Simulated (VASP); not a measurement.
Input of a VASP 6.6.1 run:

File INCAR:

```
PREC     = Accurate       # precision mode
ENCUT    = 520            # plane-wave cutoff, eV
EDIFF    = 1E-6           # SCF threshold, eV
ISMEAR   = -1             # smearing method
SIGMA    = 0.1            # smearing width, eV
LREAL    = F              # projectors in reciprocal space
LASPH    = T              # aspherical terms in the spheres
NELM     = 100            # most SCF steps
ALGO     = Fast           # electronic algorithm
ISIF     = 2              # what is computed and relaxed
LWAVE    = F              # write WAVECAR
LCHARG   = F              # write CHGCAR
GGA      = PE             # functional
NBANDS   = 82             # bands
```

File KPOINTS:

```
regular mesh
0
Gamma
  4 4 1
```

Contents of POSCAR:

```
LuAu
1.0
   -3.4131150000      0.0000000000      0.0000000000
   -0.0390280000      3.4126180000      0.0000000000
    0.0000000000      0.0000000000    -21.9543380000
Au Lu
4 4
Direct
    0.9876612954      0.9897360326      0.8860958595
    0.9548653153      0.9683014624      0.7270549902
    0.9510009274      0.9230672756      0.5794170610
    0.9843322763      0.9217419002      0.4165567643
    0.4908087070      0.5042902546      0.9658574082
    0.4880507118      0.4745002224      0.8023310017
    0.4964713684      0.4699734925      0.6479841478
    0.4613612368      0.4207502861      0.4949840892
```

Potentials or basis: VASP PAW PBE potentials, release 64 (Au, Lu).

Launch:

```console
$ cat potpaw_PBE.64/Au/POTCAR potpaw_PBE.64/Lu/POTCAR > POTCAR
$ mpirun -np 1 vasp_std > vasp.out
```

What does it give for the band gap on the k mesh?

None (metal or under the smearing width).

Estimate the largest force.

1.540 eV/Å.

Forces in eV/Å, atoms in the order of the input:
```
Au  -0.022  0.000 -0.510
Au  -0.541  0.064  0.193
Au  -0.691  0.629  0.948
Au   0.161 -0.005 -0.352
Lu   0.017 -0.085 -0.070
Lu   0.264  0.024 -0.856
Lu   0.942 -0.653 -0.888
Lu  -0.131  0.026  1.535
```

Caveat: the k mesh is coarse (spacing up to 0.46 Å⁻¹), so the values aren't converged. Spin-orbit coupling is left out, which matters for the levels of Au, Lu.

Timing: the PBE single point behind this (8 atoms in its input) needed 20 min on one MPI rank of Intel Xeon Platinum 8559C (Emerald Rapids). The host was shared, so the time is rough.
